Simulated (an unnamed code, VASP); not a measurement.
# Cross-check of Al31P31O (V_Al-O_P) between VASP and the unnamed code, part 2 of 2

One calculation is typed for both programs; each brings its own data sets. How far apart do they land? The cell is taken from a series of runs on this material, whose earlier steps may have relaxed, scaled, displaced or heated it; both programs get it as it stands.

VASP 6.6.1 and the unnamed code.

So far: The starting structure; the unnamed code: single point, HSE06.

In doubt: the hybrid run may have settled on a false gap or state (step 2), so the values of those runs are not to be relied on.

### Step 3. VASP: single point, HSE06

Level of this step: HSE06, spin-polarised from a ferromagnetic start; plane waves and PAW (Al, P, O) (VASP).

The same cell, functional, mesh and smearing now go to VASP, with its own data sets.

Lines of VASP's logs that name or quote its potential files are left out.

The run reads the wave functions of an earlier VASP run, which isn't shown here.

Contents of INCAR:

```
SYSTEM = Al31P31O
PREC = Accurate
ENCUT = 520
EDIFF = 1E-06
NELM = 100
ISMEAR = -1
SIGMA = 0.01
LREAL = Auto
ALGO = Normal
LHFCALC = .TRUE.
AEXX = 0.25
GGA = PE
HFSCREEN = 0.208
LASPH = .TRUE.
NELECT = 255
NBANDS = 171
ISPIN = 2
MAGMOM = -0 0 -0 -0 0 -0 -0 -0 0 -0 -0 -0 0 -0 0 0 0 0 -0 -0 0 -0 -0 0 0 -0 0 -0 -0 -0 -0 0 0 0 0 0 -0 -0 0 0 -0 -0 0.03 0.03 0.3 0.02 0 0 0 0 0 0.05 0.01 0 0.05 0 0.01 0 -0 -0 0 0 0
PRECFOCK = Fast
LORBIT = 11
LWAVE = .FALSE.
LCHARG = .FALSE.
ISIF = 2
NUPDOWN = 1
```

Contents of POSCAR:

```
Al31P31O
1.0
   10.9400000000      0.0000000000      0.0000000000
    0.0000000000      0.0000000000    -10.9400000000
    0.0000000000     10.9400000000      0.0000000000
Al P O
31 31 1
Direct
    0.0001707623      0.9998829726      0.9999495194
    0.9975199004      0.2498642885      0.2498993045
    0.2497143105      0.9979956154      0.2493276477
    0.2497014582      0.2492283684      0.9980926439
    0.0014692399      0.0020792408      0.5001268300
    0.0035487474      0.2517716900      0.7455584013
    0.2525776074      0.0036631507      0.7452252100
    0.2626348986      0.2614875213      0.4745811868
    0.0014538049      0.5001003677      0.0021410548
    0.0035491697      0.7454841164      0.2518473117
    0.2626417931      0.4745532549      0.2615318470
    0.2525681093      0.7451878525      0.0037312704
    0.0011069112      0.5003434289      0.5004344693
    0.0021832419      0.7501745192      0.7502100017
    0.2545381980      0.5005054934      0.7476828813
    0.2545811818      0.7475600566      0.5005642326
    0.5009559154      0.0020871262      0.0021437769
    0.4755754218      0.2620507083      0.2621411937
    0.7458210091      0.0034909202      0.2521960512
    0.7458089387      0.2521647804      0.0035611107
    0.5007970749      0.0014568660      0.5004627620
    0.5050442739      0.2561594852      0.7450569955
    0.7513146207      0.0027210726      0.7506581997
    0.7443203865      0.2574602039      0.5046542036
    0.5007963632      0.5003713047      0.0015354890
    0.5051150051      0.7449572517      0.2562280239
    0.7442702577      0.5046257874      0.2575748935
    0.7513350089      0.7505825900      0.0027991448
    0.5026363143      0.7513469032      0.7514366248
    0.7485075584      0.4977205369      0.7479041325
    0.7484661883      0.7478346440      0.4977027001
    0.1266729134      0.1266550259      0.3725745395
    0.1266861822      0.3725362841      0.1266939244
    0.3730472785      0.1266994823      0.1267886737
    0.1252395481      0.1246749570      0.8726332953
    0.1347714996      0.3748387692      0.6158942120
    0.3759021197      0.1344374715      0.6165342089
    0.3763478983      0.3745487815      0.8751769054
    0.1347719217      0.6157904784      0.3749241813
    0.1252318168      0.8725774257      0.1247482747
    0.3759139526      0.6164800136      0.1344914320
    0.3763766723      0.8750690938      0.3746120640
    0.1269561142      0.6236133648      0.8753671793
    0.1269826952      0.8752891043      0.6236341947
    0.3763251954      0.6296380163      0.6297693536
    0.3752302165      0.8768024516      0.8768568089
    0.6168454153      0.1346164931      0.3756419780
    0.6168425984      0.3755728873      0.1347280153
    0.8729833964      0.1249174484      0.1249581633
    0.8742702074      0.3757367119      0.3757952532
    0.6240601814      0.1268810642      0.8752952153
    0.6206486362      0.3839828031      0.6220679780
    0.8750915142      0.1274947051      0.6233872576
    0.8767036060      0.3749851293      0.8762930589
    0.6205660500      0.6219372301      0.3841206332
    0.6240666137      0.8752358031      0.1269101801
    0.8751018961      0.6233139572      0.1275967246
    0.8766913888      0.8762459212      0.3750393609
    0.6273073081      0.6255475813      0.8772800685
    0.6273029734      0.8771909431      0.6256254261
    0.8767626443      0.6258552566      0.6258756917
    0.8757732971      0.8751565225      0.8752277770
    0.3447353883      0.3442719652      0.3443749476
```

Contents of KPOINTS:

```
Automatic mesh
0
Gamma
1 1 1
0 0 0
```

PAW data sets: Al, P and O (PBE family, release 64).

Run with:

```bash
$ export OMP_NUM_THREADS=3
$ mpirun -np 1 vasp_gam
```

Numbers of over 12 decimals in the logs are rounded to 6 here.

Log:

```text
[banner, memory and clock lines left out]
running    1 mpi-ranks, on    1 nodes
[...]
Offloading initialized ...    1 GPUs detected
[...]
LDA part: xc-table for (Slater+PW92), standard interpolation
 found WAVECAR, reading the header
 POSCAR, INCAR and KPOINTS ok, starting setup
[...]
reading WAVECAR
 the WAVECAR file was read successfully
 initial charge from wavefunction
 entering main loop
       N       E                     dE             d eps       ncg     rms          rms(c)
DAV:   1    -0.371733322960E+03   -0.37173E+03   -0.15348E+01   864   0.701E+00    0.450E+01
DAV:   2    -0.371881854965E+03   -0.14853E+00   -0.64851E-01   781   0.176E+00    0.311E+01
DAV:   3    -0.371855194989E+03    0.26660E-01   -0.90335E-02   829   0.629E-01    0.200E+01
DAV:   4    -0.371849912659E+03    0.52823E-02   -0.43017E-02   762   0.372E-01    0.120E+01
[...]
DAV:  10    -0.371845615400E+03    0.77581E-05   -0.13584E-05   810   0.671E-03    0.434E-01
DAV:  11    -0.371845614347E+03    0.10533E-05   -0.70874E-06   714   0.504E-03    0.244E-01
DAV:  12    -0.371845614901E+03   -0.55444E-06   -0.17508E-06   538   0.259E-03
   1 F= -.37184561E+03 E0= -.37184561E+03  d E =-.177599E-10  mag=     1.0000
```

OUTCAR, selected parts (step 3):

```text
  FREE ENERGIE OF THE ION-ELECTRON SYSTEM (eV)
  ---------------------------------------------------
  free  energy   TOTEN  =      -371.8456149012 eV

  energy  without entropy=     -371.8456149012  energy(sigma->0) =     -371.84561490

 magnetization (x)
# of ion       s       p       d       tot
------------------------------------------
    1       -0.000  -0.000   0.000  -0.000
    2       -0.000   0.000   0.000   0.000
    3       -0.000  -0.000   0.000  -0.000
    4       -0.000  -0.000   0.000  -0.000
    5       -0.000   0.002   0.000   0.002
    6       -0.000  -0.000   0.000  -0.000
    7       -0.000  -0.000   0.000  -0.001
    8       -0.000  -0.000   0.000  -0.000
    9       -0.000   0.002   0.000   0.002
   10       -0.000  -0.000   0.000  -0.000
   11        0.000  -0.000   0.000  -0.000
   12       -0.000  -0.000   0.000  -0.001
   13       -0.000   0.000   0.000   0.000
[...]
--------------------------------------------------
tot          0.028   0.449   0.000   0.477

[... 1 further part left out ...]
```

The run ends at a pressure of -0.18 GPa, with forces up to 0.30 eV/Å.

### Step 4. Differences

Known differences besides the potentials themselves: exact exchange at q = 0 is treated differently, which shows on coarse meshes; VASP keeps PBE cores, the unnamed code makes them for the functional; the cutoff is 420 eV in the unnamed code and 520 eV in VASP (PREC = Accurate, projectors in real space); VASP takes a coarser grid for exact exchange (PRECFOCK = Fast); site moments are counted in spheres of each program's own size. Total energies have different zeros and are not compared.

Both answers:

| quantity | unnamed code | VASP | difference |
| --- | --- | --- | --- |
| total moment, fixed by the input (μB) | 1.00 | 1.00 | 0.00 |
| moment on P45 (μB) | 0.30 | 0.29 | +0.01 |
| moment on P52 (μB) | 0.05 | 0.05 | 0.00 |

Forces on 10 of the 63 atoms, those with the largest forces and the largest differences (eV/Å; atoms numbered as in POSCAR):

| atom | unnamed code x, y, z | VASP x, y, z |
| --- | --- | --- |
| Al8 | 0.014, -0.009, 0.029 | -0.004, 0.012, 0.044 |
| Al11 | 0.015, -0.027, 0.013 | -0.003, -0.042, -0.007 |
| Al15 | -0.082, 0.116, 0.269 | -0.081, 0.116, 0.270 |
| Al16 | -0.081, -0.269, -0.115 | -0.080, -0.269, -0.115 |
| Al18 | 0.027, 0.014, -0.014 | 0.049, -0.004, 0.004 |
| Al22 | 0.189, -0.027, -0.012 | 0.191, -0.025, -0.015 |
| Al26 | 0.188, 0.012, 0.026 | 0.190, 0.014, 0.024 |
| Al29 | 0.233, 0.106, -0.106 | 0.229, 0.103, -0.104 |
| P52 | -0.145, 0.118, 0.023 | -0.137, 0.124, 0.027 |
| P55 | -0.143, -0.024, -0.117 | -0.135, -0.029, -0.123 |

The forces differ by 5.0 meV/Å r.m.s., which is 8.9 % of the r.m.s. force of 0.056 eV/Å (both taken over all components). VASP's last cycles still show a density residual of 2e-02, so its state may not be settled. The cell carries a charge of -1 e against a uniform background, so its pressure also hangs on how the neutralising background is counted, and in a defect's cell a gap may be the spacing between its levels.

### Step 5. What came out

| Property | Result |
| --- | --- |
| r.m.s. force difference (single point, HSE06) | 5.0 meV/Å |

What this shows: The r.m.s. force difference is 5.0 meV/Å (single point, HSE06), within the 12 meV/Å picked in this series as the mark of a large difference. How closely two codes agree says nothing of how well the functional describes the real material.

[Lines on the potential files, build, host, timing and source positions are cut from VASP's logs without a mark.]

[Logs are printed without paths, hosts, clocks, repeated set-up lines and the standing remarks that a program may print on its own settings, such as how far it seeks lower states.]

[Hosts, paths, dates, database ids (printed as entryN), source tags and the programs' standing remarks are cut or masked in the printed files.]

[VASP runs that did not converge can be left out without a line of their own.]
